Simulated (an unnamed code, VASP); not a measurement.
# Al7As7H18 (AlAs wire along [111], 14 atoms a period, H-terminated) in two plane-wave programs

Aim: how closely do two programs agree when they are given the same cell, functional and k mesh? Of the first pair: The structure shown is the start of the unnamed-code relaxation below; VASP solves that cell, so the two are compared at the walk's first step.

Main program and level: unnamed code; plane waves, with VASP 6.6.1 beside it; PBE.

## 1. Starting point

The cell holds 32 atoms: 7 Al, 7 As and 18 H. Its edges and angles: a = 13.416 Å, b = 14.420 Å, c = 9.925 Å, α = 90.0°, β = 90.0°, γ = 90.0°. Vacuum lies along a and b. The structure's axis is c.

## 2. The unnamed code: relaxation, PBE

The unnamed code runs on its PAW soft_1 files.

The two programs are compared at the cell with which this relaxation starts, whose forces are those of its first step.

Contents of input.yaml:

```yaml
crystal:
  lattice:
    - [13.416, 0.0, 0.0]
    - [0.0, 14.42, 0.0]
    - [0.0, 0.0, 9.9246511274]
  atoms:
    - { symbol: Al, position: [0.499982153, 0.500656928, 0.0] }
    - { symbol: As, position: [0.499982153, 0.500656928, 0.25] }
    - { symbol: H, position: [0.253428742, 0.470870086, 0.28060268] }
    - { symbol: H, position: [0.348978804, 0.316895378, 0.28060268] }
    - { symbol: H, position: [0.404432091, 0.714205319, 0.28060268] }
    - { symbol: H, position: [0.595532215, 0.714205319, 0.28060268] }
    - { symbol: H, position: [0.650985502, 0.316895378, 0.28060268] }
    - { symbol: H, position: [0.746535564, 0.470870086, 0.28060268] }
    - { symbol: Al, position: [0.348978804, 0.419545184, 0.333333333] }
    - { symbol: Al, position: [0.499982153, 0.662880416, 0.333333333] }
    - { symbol: Al, position: [0.650985502, 0.419545184, 0.333333333] }
    - { symbol: As, position: [0.348978804, 0.419545184, 0.583333333] }
    - { symbol: As, position: [0.499982153, 0.662880416, 0.583333333] }
    - { symbol: As, position: [0.650985502, 0.419545184, 0.583333333] }
    - { symbol: H, position: [0.253428742, 0.633093575, 0.613936014] }
    - { symbol: H, position: [0.499982153, 0.235783634, 0.613936014] }
    - { symbol: H, position: [0.746535564, 0.633093575, 0.613936014] }
    - { symbol: H, position: [0.25464594, 0.368874101, 0.635392258] }
    - { symbol: H, position: [0.499982153, 0.764222581, 0.635392258] }
    - { symbol: H, position: [0.745318365, 0.368874101, 0.635392258] }
    - { symbol: Al, position: [0.348978804, 0.581768672, 0.666666667] }
    - { symbol: Al, position: [0.499982153, 0.338433439, 0.666666667] }
    - { symbol: Al, position: [0.650985502, 0.581768672, 0.666666667] }
    - { symbol: As, position: [0.348978804, 0.581768672, 0.916666667] }
    - { symbol: As, position: [0.499982153, 0.338433439, 0.916666667] }
    - { symbol: As, position: [0.650985502, 0.581768672, 0.916666667] }
    - { symbol: H, position: [0.25464594, 0.53109759, 0.968725591] }
    - { symbol: H, position: [0.348978804, 0.683110837, 0.968725591] }
    - { symbol: H, position: [0.405649289, 0.287762357, 0.968725591] }
    - { symbol: H, position: [0.594315016, 0.287762357, 0.968725591] }
    - { symbol: H, position: [0.650985502, 0.683110837, 0.968725591] }
    - { symbol: H, position: [0.745318365, 0.53109759, 0.968725591] }
kpoints:
  mp_grid: { grid: [1, 1, 9] }
scf:
  occupations: { method: fermi_dirac, width: 0.05 }
hamiltonian:
  xc: pbe
  pseudopotentials: { kind: paw, paw: { folder: soft_1 } }
relax:
  cell: { fix: [a, b, alpha, beta, gamma] }
  max_steps: 45
  f_tol: 0.03
```

Started as:

```bash
dft run input.yaml --threads 4 --pin off --max-ram 16384MiB --backend cpu --events-out ev --progress --plain --runs-dir out
```

Numbers of over 12 decimals in the logs are rounded to 6 here.

The program printed:

```text
Engine: dft, aarch64-unknown-linux-gnu
Pseudopotentials: kind: paw
Pseudopotential: Al, paw, valence charge 3, recommended cutoff 420 eV (normal), soft_1/Al.paw
Pseudopotential: As, paw, valence charge 15, recommended cutoff 420 eV (normal), soft_1/As.paw
Pseudopotential: H, paw, valence charge 1, recommended cutoff 420 eV (normal), soft_1/H.paw
Functional definition: PBE
  parameter kappa = 0.804
  parameter beta = 0.066725
  exchange = pbe_x(kappa = kappa, mu = beta*pi^2/3)
  correlation = pbe_c(beta = beta)
Crystal: 32 atoms, lattice volume = 1920.010 Å³
Basis set: ecut = 420 eV, 37525 PW (Γ), exchange–correlation on 180×200×144 points (8 copies of the dense FFT grid, shifted against one another)
Bands: 104, of which v1, the nominal top of the filled ones, is band 72 counted from 1 (71 counted from 0)
Symmetry: 2 space group operations
Space group: Pm (ITA 6), of the structure as read, at distance tolerance 1.2e-4 Å
k-points: 5 of 9 (time reversal used)
Non-local potential: Al, projectors of the file, l = 0: 2, l = 1: 2, l = 2: 1
Non-local potential: As, projectors of the file, l = 0: 2, l = 1: 2, l = 2: 3, l = 3: 1
Non-local potential: H, projectors of the file, l = 0: 2, l = 1: 1
PAW form: soft (Blöchl's): semilocal exchange-correlation on the pseudo side does not see the compensation charge
PAW one-centre angular grid: Al, 110 points (default); XC on 64 Gauss nodes
PAW one-centre angular grid: As, 590 points (default); XC on 64 Gauss nodes
PAW one-centre angular grid: H, 110 points (default); XC on 64 Gauss nodes
Initial density: superposition of atomic densities (neutral atoms: chi_scale 0, normalization atom)
Initial wavefunctions: pseudopotential atomic-orbital guess
Functional: x = pbe(κ = 0.804, μ = 0.219515), c = pbe(β = 0.066725)
SCF iter   1: F=—  HF=-38047.804955 eV  |F-HF|=—  |Δ(HF+E_count)|=         —  Δρ=3.29e-2  dr2=2.31e1  ethr=3.10e-3  ⟨swp⟩=7.0  Hψ=2428  notcnv=0  defer=16
preconditioner: auto → Resta (q_TF=auto, 1.772 Å⁻¹)  ε∞=1.6  [insulator: Δε(μ)=3.680 eV  Ē_g=9.736 eV  σ=0.050 eV  W_gap=1.00  n_scr=178 (ndim 8)  ℏωp=7.3 eV  f_vac=0.627  D(μ)=0.00/eV (n_scr^D=0)  ε∞_Penn≈1.6  vacuum switching on, ρ_ref=6.9e-3 e/Å³]
SCF iter   2: F=—  HF=-38040.857432 eV  |F-HF|=—  |Δ(HF+E_count)|=    6.95e0  Δρ=1.31e-2  dr2=3.76e0  ethr=3.10e-3  ⟨swp⟩=3.0  Hψ=795  notcnv=0  defer=140
SCF iter   3: F=—  HF=-38039.811498 eV  |F-HF|=—  |Δ(HF+E_count)|=    1.05e0  Δρ=3.22e-3  dr2=5.19e-1  ethr=2.61e-3  ⟨swp⟩=3.0  Hψ=755  notcnv=0  defer=140
SCF iter   4: F=—  HF=-38039.702038 eV  |F-HF|=—  |Δ(HF+E_count)|=   1.09e-1  Δρ=1.23e-3  dr2=2.52e-2  ethr=3.61e-4  ⟨swp⟩=4.0  Hψ=580  notcnv=0  defer=140
SCF iter   5: F=—  HF=-38039.706549 eV  |F-HF|=—  |Δ(HF+E_count)|=   4.51e-3  Δρ=2.78e-4  dr2=3.00e-3  ethr=1.75e-5  ⟨swp⟩=3.8  Hψ=848  notcnv=0  defer=122
SCF iter   6: F=—  HF=-38039.706423 eV  |F-HF|=—  |Δ(HF+E_count)|=   1.26e-4  Δρ=9.97e-5  dr2=3.23e-4  ethr=2.09e-6  ⟨swp⟩=2.0  Hψ=608  notcnv=0  defer=122
SCF iter   7: F=—  HF=-38039.706505 eV  |F-HF|=—  |Δ(HF+E_count)|=   8.20e-5  Δρ=3.66e-5  dr2=2.43e-5  ethr=2.24e-7  ⟨swp⟩=2.0  Hψ=559  notcnv=0  defer=122
SCF iter   8: F=—  HF=-38039.706457 eV  |F-HF|=—  |Δ(HF+E_count)|=   4.79e-5  Δρ=8.57e-6  dr2=1.89e-6  ethr=1.69e-8  ⟨swp⟩=2.0  Hψ=738  notcnv=0  defer=122
SCF iter   9: F=—  HF=-38039.706458 eV  |F-HF|=—  |Δ(HF+E_count)|=   1.03e-6  Δρ=2.77e-6  dr2=2.08e-7  ethr=1.31e-9  ⟨swp⟩=2.0  Hψ=683  notcnv=0  defer=122
SCF iter  10: F=-38039.706458 eV  HF=-38039.706458 eV  |F-HF|=3.45e-9  |Δ(HF+E_count)|=   2.29e-7  Δρ=8.82e-7  dr2=3.37e-8  ethr=6.94e-11  ⟨swp⟩=4.4  Hψ=1432  notcnv=0
SCF 1 converged in 10 iterations: F = -38039.706458 eV  dr2 = 3.37e-8
  greatest PAW one-centre occupation: 0.999 electrons in one spin orbital (limit 2), on the As atom at site 25 (counted from 0), in its partial waves of l = 2
relax step   1: F+E_penalty+E_count = -38039.70645819 eV  Δ(F+E_penalty+E_count) = +0.000e0 eV  max|allowed force component| = 1.746e0 eV/Å  Δτ_max = 0.0000 Å  P = +0.051 GPa  Ω = 1920.010 Å³  fix = [a, b, alpha, beta, gamma]  reactions: a -0.047, b -0.050 GPa; alpha -0.002 GPa/rad  (10 SCF iters, dr2 threshold 1.00e-7 eV, accepted)
[...]
relax step   6: F+E_penalty+E_count = -38041.07950296 eV  Δ(F+E_penalty+E_count) = -1.260e-3 eV  max|allowed force component| = 1.825e-2 eV/Å  Δτ_max = 0.0147 Å  P = -0.000 GPa  Ω = 1921.008 Å³  energy of the carried Pulay correction = -1.094e-4 eV  fix = [a, b, alpha, beta, gamma]  reactions: a +0.006, b +0.001 GPa; alpha -0.001 GPa/rad  (6 SCF iters, dr2 threshold 1.16e-7 eV, accepted)
[...]
relax step   7: F+E_penalty+E_count = -38041.07962686 eV  Δ(F+E_penalty+E_count) = -1.239e-4 eV  max|allowed force component| = 1.829e-2 eV/Å  Δτ_max = 0.0000 Å  P = +0.000 GPa  Ω = 1921.008 Å³  fix = [a, b, alpha, beta, gamma]  reactions: a +0.006, b +0.001 GPa; alpha -0.001 GPa/rad  stress off target by 6.49e-3 GPa on what of the cell is left free  SCF on the basis re-selected at this cell (its energy is not comparable with the rows above)  (5 SCF iters)
basis re-selected at this cell: Δ(F+E_penalty+E_count) = -1.239e-4 eV, ΔP = +0.000 GPa vs the last step (what re-selecting the basis moved, of the pressure what is left beyond the Pulay correction that the steps carried, after the strain that the cell walked since its last selection, with what the two solves' SCF thresholds leave and, on support functions, any second-order correction that the steps lacked; it is no m [...]
SCF converged after 5 iterations
Free energy (F): -38041.079627 eV
Harris-Foulkes:  -38041.079626 eV  (|F-HF|=8.77e-7)
Internal energy: -38041.079627 eV  (E = F + TS)
E sigma→0 (E₀):  -38041.079627 eV
Fermi energy:    -2.282290 eV
--- Per-component energies (eV) ---
  E_band       = -3246.180109
  E_kinetic    = 1066.603829
  E_local      = -46010.190065  (includes V_loc(G=0)·N_el)
  E_nonlocal   = -2668.016262
  E_hartree    = 23052.497020
  E_xc         = -906.220972
  E_vxc        = -911.968256  (∫ρ·V_xc dr)
  E_paw        = -17393.325933  (= ΣΔE_a)
  E_vpaw       = -827.586935  (= ΣTr[D̂ρ^β])
  E_aug_tail   = -0.016864  (compensation charges beyond the density's cutoff)
  E_ewald      = 4817.589619
  E_smearing   = -0.000000  (= −TS)
  E_closure    = -0.000000  (closes the sum)
  Σ components = -38041.079627   (vs F -38041.079627, Δ=0.00e0)
--- Forces (eV/Å), atoms counted from 1 ---
  atom   1  Al     0.00000000     0.00011260     0.01828939
  atom   2  As     0.00000000    -0.00000804    -0.00217786
  atom   3  H      0.00214325     0.00256372    -0.00244561
  atom   4  H      0.00359495     0.00044695    -0.00216919
  atom   5  H     -0.00128795    -0.00312390    -0.00232258
  atom   6  H      0.00128795    -0.00312390    -0.00232258
  atom   7  H     -0.00359495     0.00044695    -0.00216919
  atom   8  H     -0.00214325     0.00256372    -0.00244561
  atom   9  Al    -0.00815567    -0.00491128     0.00688376
  atom  10  Al     0.00000000     0.00913139     0.00694637
  atom  11  Al     0.00815567    -0.00491128     0.00688376
  atom  12  As     0.00032484     0.00046573     0.00303399
  atom  13  As     0.00000000    -0.00044485     0.00298515
  atom  14  As    -0.00032484     0.00046573     0.00303399
  atom  15  H      0.00587146    -0.00330134     0.00052091
  atom  16  H      0.00000000     0.00672434     0.00051765
  atom  17  H     -0.00587146    -0.00330134     0.00052091
  atom  18  H      0.00281180     0.00162017    -0.00221577
  atom  19  H      0.00000000    -0.00314935    -0.00228804
  atom  20  H     -0.00281180     0.00162017    -0.00221577
  atom  21  Al    -0.00083678     0.00040121    -0.00312609
  atom  22  Al     0.00000000    -0.00093380    -0.00309680
  atom  23  Al     0.00083678     0.00040121    -0.00312609
  atom  24  As     0.00466039    -0.00266997    -0.01248579
  atom  25  As     0.00000000     0.00544724    -0.01258109
  atom  26  As    -0.00466039    -0.00266997    -0.01248579
  atom  27  H     -0.00796932    -0.00191437     0.00334611
  atom  28  H     -0.00225749     0.00790213     0.00330859
  atom  29  H     -0.00573949    -0.00592081     0.00337380
  atom  30  H      0.00573949    -0.00592081     0.00337380
  atom  31  H      0.00225749     0.00790213     0.00330859
  atom  32  H      0.00796932    -0.00191437     0.00334611
  max |Σ_I F_I| component: 4.00e-6 eV/Å
--- Stress (GPa, compression-positive) ---
        0.006040       0.000000       0.000000
        0.000000       0.001187       0.000591
        0.000000       0.000589      -0.006492
  P = ⅓ Tr σ = 0.0002 GPa (0.002 kbar)
--- Relaxed structure (6 steps of the walk, 6 accepted, 1 SCFs on fresh bases) ---
  F+E_penalty+E_count = -38041.07962686 eV   max|allowed force component| = 1.829e-2 eV/Å   (the final SCF, on the basis selected at the relaxed cell)
  cell:  # Å, volume = 1921.0076 Å³
    - [13.416, 0.0, 0.0]
    - [0.0, 14.42, 0]
    - [0.0, 0, 9.929806]
  atoms:
    - { symbol: Al, position: [0.499982, 0.500744, 0.032637] }
    - { symbol: As, position: [0.499982, 0.500611, 0.273435] }
    - { symbol: H, position: [0.246986, 0.475855, 0.275993] }
    - { symbol: H, position: [0.350682, 0.308972, 0.276299] }
    - { symbol: H, position: [0.396358, 0.716697, 0.275982] }
    - { symbol: H, position: [0.603606, 0.716697, 0.275982] }
    - { symbol: H, position: [0.649283, 0.308972, 0.276299] }
    - { symbol: H, position: [0.752978, 0.475855, 0.275993] }
    - { symbol: Al, position: [0.340951, 0.415120, 0.321576] }
    - { symbol: Al, position: [0.499982, 0.671542, 0.321541] }
    - { symbol: Al, position: [0.659014, 0.415120, 0.321576] }
    - { symbol: As, position: [0.354902, 0.422751, 0.577269] }
    - { symbol: As, position: [0.499982, 0.656593, 0.577220] }
    - { symbol: As, position: [0.645062, 0.422751, 0.577269] }
    - { symbol: H, position: [0.242399, 0.638952, 0.622404] }
    - { symbol: H, position: [0.499982, 0.223992, 0.622518] }
    - { symbol: H, position: [0.757566, 0.638952, 0.622404] }
    - { symbol: H, position: [0.264773, 0.374332, 0.638471] }
    - { symbol: H, position: [0.499982, 0.753441, 0.638330] }
    - { symbol: H, position: [0.735191, 0.374332, 0.638471] }
    - { symbol: Al, position: [0.342576, 0.585283, 0.657313] }
    - { symbol: Al, position: [0.499982, 0.331584, 0.657363] }
    - { symbol: Al, position: [0.657388, 0.585283, 0.657313] }
    - { symbol: As, position: [0.357720, 0.577158, 0.912426] }
    - { symbol: As, position: [0.499982, 0.347885, 0.912440] }
    - { symbol: As, position: [0.642245, 0.577158, 0.912426] }
    - { symbol: H, position: [0.263791, 0.536667, 0.973844] }
    - { symbol: H, position: [0.348436, 0.673090, 0.973810] }
    - { symbol: H, position: [0.415331, 0.292437, 0.973849] }
    - { symbol: H, position: [0.584633, 0.292437, 0.973849] }
    - { symbol: H, position: [0.651528, 0.673090, 0.973810] }
    - { symbol: H, position: [0.736173, 0.536667, 0.973844] }
```

The job ended after 2.9 min (4 threads of Arm Neoverse V1, shared host; peak memory 3.8 GiB).

## 3. VASP: single point, PBE, start cell, pair 1

The same cell, functional, mesh and smearing now go to VASP, with its own data sets.

Lines of VASP's logs that name or quote its potential files are left out.

Contents of INCAR:

```
SYSTEM = Al7As7H18
PREC = Accurate
ENCUT = 400
EDIFF = 1E-06
NELM = 120
ISMEAR = -1
SIGMA = 0.05
LREAL = Auto
ALGO = Normal
GGA = PE
NBANDS = 60
LORBIT = 11
LWAVE = .FALSE.
LCHARG = .FALSE.
ISIF = 2
LASPH = .TRUE.
GGA_COMPAT = .FALSE.
EFERMI = MIDGAP
KPAR = 4
```

Contents of POSCAR:

```
Al7As7H18
1.0
   13.4160000000      0.0000000000      0.0000000000
    0.0000000000     14.4200000000      0.0000000000
    0.0000000000      0.0000000000      9.9246510000
Al As H
7 7 18
Direct
    0.4999821855      0.5006569348      0.0000000000
    0.3489788685      0.4195452150      0.3333333333
    0.4999821855      0.6628804438      0.3333333333
    0.6509855024      0.4195452150      0.3333333333
    0.3489788685      0.5817686546      0.6666666667
    0.4999821855      0.3384334258      0.6666666667
    0.6509855024      0.5817686546      0.6666666667
    0.4999821855      0.5006569348      0.2500000252
    0.3489788685      0.4195452150      0.5833333585
    0.4999821855      0.6628804438      0.5833333585
    0.6509855024      0.4195452150      0.5833333585
    0.3489788685      0.5817686546      0.9166666919
    0.4999821855      0.3384334258      0.9166666919
    0.6509855024      0.5817686546      0.9166666919
    0.2534287791      0.4708701110      0.2806027134
    0.3489788685      0.3168953537      0.2806027134
    0.4044321333      0.7142053398      0.2806027134
    0.5955322377      0.7142053398      0.2806027134
    0.6509855024      0.3168953537      0.2806027134
    0.7465355919      0.4708701110      0.2806027134
    0.2534287791      0.6330935506      0.6139360467
    0.4999821855      0.2357836338      0.6139360467
    0.7465355919      0.6330935506      0.6139360467
    0.2546459824      0.3688741331      0.6353922168
    0.4999821855      0.7642226075      0.6353922168
    0.7453183885      0.3688741331      0.6353922168
    0.2546459824      0.5310975728      0.9687256509
    0.3489788685      0.6831108183      0.9687256509
    0.4056493366      0.2877623440      0.9687256509
    0.5943150343      0.2877623440      0.9687256509
    0.6509855024      0.6831108183      0.9687256509
    0.7453183885      0.5310975728      0.9687256509
```

Contents of KPOINTS:

```
Automatic mesh
0
Gamma
1 1 9
0 0 0
```

The projector-augmented-wave data sets are Al, As and H (PBE family, release 64).

Started as:

```bash
mpirun -np 4 vasp_std
```

The program printed:

```text
[banner, memory and clock lines left out]
running    4 mpi-ranks, on    1 nodes
[...]
LDA part: xc-table for (Slater+PW92), standard interpolation
 POSCAR, INCAR and KPOINTS ok, starting setup
[...]
entering main loop
       N       E                     dE             d eps       ncg     rms          rms(c)
DAV:   1     0.340728682304E+03    0.34073E+03   -0.17761E+04   608   0.662E+02
DAV:   2    -0.636498820901E+02   -0.40438E+03   -0.39285E+03   880   0.140E+02
DAV:   3    -0.124055904285E+03   -0.60406E+02   -0.60035E+02   744   0.591E+01
DAV:   4    -0.126373505188E+03   -0.23176E+01   -0.23139E+01   792   0.138E+01
[...]
DAV:  23    -0.118200834376E+03   -0.48433E-05   -0.21083E-07   620   0.966E-04    0.312E-04
DAV:  24    -0.118200836700E+03   -0.23237E-05   -0.78984E-08   552   0.544E-04    0.182E-04
DAV:  25    -0.118200837577E+03   -0.87714E-06   -0.19617E-08   580   0.296E-04
   1 F= -.11820084E+03 E0= -.11820084E+03  d E =-.140132E-10
```

OUTCAR, selected parts (step 3):

```text
  Total       -0.9229581     -0.9521947      2.2941053      0.0000000      0.0122845      0.0000000
  in kB       -0.7701743     -0.7945711      1.9143457      0.0000000      0.0102510      0.0000000
  external PRESSURE =       0.1165334 kB  Pullay stress =       0.0000000 kB

 POSITION                                       TOTAL-FORCE (eV/Angst)
 -----------------------------------------------------------------------------------
      6.70776      7.21947      0.00000         0.000000      0.002440      1.732707
      4.68190      6.04984      3.30822        -0.113464     -0.060966     -0.674472
      6.70776      9.55874      3.30822         0.000000      0.133631     -0.672408
      8.73362      6.04984      3.30822         0.113464     -0.060966     -0.674472
      4.68190      8.38910      6.61643        -0.438086      0.259944     -0.456762
      6.70776      4.88021      6.61643         0.000000     -0.501860     -0.454714
      8.73362      8.38910      6.61643         0.438086      0.259944     -0.456762
      6.70776      7.21947      2.48116         0.000000     -0.005004      0.418915
      4.68190      6.04984      5.78938         0.279561      0.158127      0.491319
      6.70776      9.55874      5.78938         0.000000     -0.333278      0.496036
      8.73362      6.04984      5.78938        -0.279561      0.158127      0.491319
      4.68190      8.38910      9.09760         0.018274     -0.003964     -0.222517
      6.70776      4.88021      9.09760         0.000000      0.015336     -0.215538
      8.73362      8.38910      9.09760        -0.018274     -0.003964     -0.222517
[...]
-----------------------------------------------------------------------------------
    total drift:                               -0.000002     -0.009933     -0.009281

  FREE ENERGIE OF THE ION-ELECTRON SYSTEM (eV)
  ---------------------------------------------------
  free  energy   TOTEN  =      -118.2008375769 eV

  energy  without entropy=     -118.2008375769  energy(sigma->0) =     -118.20083758

[... 3 further parts left out ...]
[key lines of the parts left out:]
E-fermi :  -2.8599
```

## 4. Comparison

Known differences besides the potentials themselves: the data sets hold 144 valence electrons in the unnamed code (on its PAW soft_1 files) and 74 in VASP; the cutoff is 420 eV in the unnamed code and 400 eV in VASP (PREC = Accurate, projectors in real space). Total energies have different zeros and are not compared.

Forces on 10 of the 32 atoms, those with the largest forces and the largest differences (eV/Å; atoms numbered as in POSCAR):

| atom | unnamed code x, y, z | VASP x, y, z |
| --- | --- | --- |
| Al1 | 0.000, 0.003, 1.746 | 0.000, 0.002, 1.733 |
| As12 | -0.037, 0.022, -0.175 | 0.018, -0.004, -0.223 |
| As14 | 0.037, 0.022, -0.175 | -0.018, -0.004, -0.223 |
| H25 | 0.000, -0.560, -0.098 | 0.000, -0.488, -0.072 |
| H27 | 0.516, 0.562, 0.073 | 0.457, 0.531, 0.099 |
| H28 | -0.229, -0.728, 0.072 | -0.231, -0.661, 0.097 |
| H29 | 0.745, 0.165, 0.073 | 0.688, 0.131, 0.098 |
| H30 | -0.745, 0.165, 0.073 | -0.688, 0.131, 0.098 |
| H31 | 0.229, -0.728, 0.072 | 0.231, -0.661, 0.097 |
| H32 | -0.516, 0.562, 0.073 | -0.457, 0.531, 0.099 |

The forces differ by 29 meV/Å r.m.s., which is 7.8 % of the r.m.s. force of 0.373 eV/Å (both taken over all components).

## 5. The unnamed code: relaxation, PBE

This run makes the geometry at which the two programs are then compared.

The structure compared here is the end of the unnamed-code relaxation.

This is the run of step 2 again, met here at its other cell.

[end of part 1 of 2]

[Lines on the potential files, build, host, timing and source positions are cut from VASP's logs without a mark.]

[Logs are printed without paths, hosts, clocks, repeated set-up lines and the standing remarks that a program may print on its own settings, such as how far it seeks lower states.]

[Hosts, paths, dates, database ids (printed as entryN), source tags and the programs' standing remarks are cut or masked in the printed files.]

[VASP runs that did not converge can be left out without a line of their own.]
